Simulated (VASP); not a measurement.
A convergence study with VASP on GaN (wurtzite): one setting is varied, all else stays as given below, so the limit is that of these other settings. ε∞ is the independent-particle value.

```yaml
crystal:
  lattice:
    - [1.59500, -2.76262, 0.00000]
    - [1.59500, 2.76262, 0.00000]
    - [0.00000, 0.00000, 5.19000]
  atoms:
    - { symbol: Ga, position: [0.66667, 0.33333, 0.50000] }
    - { symbol: Ga, position: [0.33333, 0.66667, 0.00000] }
    - { symbol: N, position: [0.66667, 0.33333, 0.87700] }
    - { symbol: N, position: [0.33333, 0.66667, 0.37700] }
```

All values below come from PBEsol GGA, VASP's PBE PAW potentials (set 64) (plane waves; VASP). The tightest run used: 700 eV cut-off, 7×7×4 Γ-centred mesh, Gaussian smearing of 0.050 eV, potentials Ga_d N.

Question: The settings run are NBANDS = 19; NBANDS = 20; NBANDS = 22; NBANDS = 26; NBANDS = 34; NBANDS = 50; NBANDS = 82; NBANDS = 146. From which on does the mean ε∞ stay within 0.3  of the tightest run?

Answer: From NBANDS = 26 on: it is off by 0.26 there and by no more than 0.3 in any finer run, while NBANDS = 22 is off by 0.97.
| setting | mean ε∞ | bands | difference judged () |
|---|---|---|---|
| NBANDS = 19 | 3.49 | 19 | 2.84 |
| NBANDS = 20 | 4.56 | 20 | 1.77 |
| NBANDS = 22 | 5.36 | 22 | 0.97 |
| NBANDS = 26 | 6.07 | 26 | 0.26 |
| NBANDS = 34 | 6.23 | 34 | 0.10 |
| NBANDS = 50 | 6.29 | 50 | 0.04 |
| NBANDS = 82 | 6.32 | 82 | 0.01 |
| NBANDS = 146 | 6.33 | 146 | 0.00 |

The compound is GaN in the wurtzite structure. The cell was not relaxed at this level.
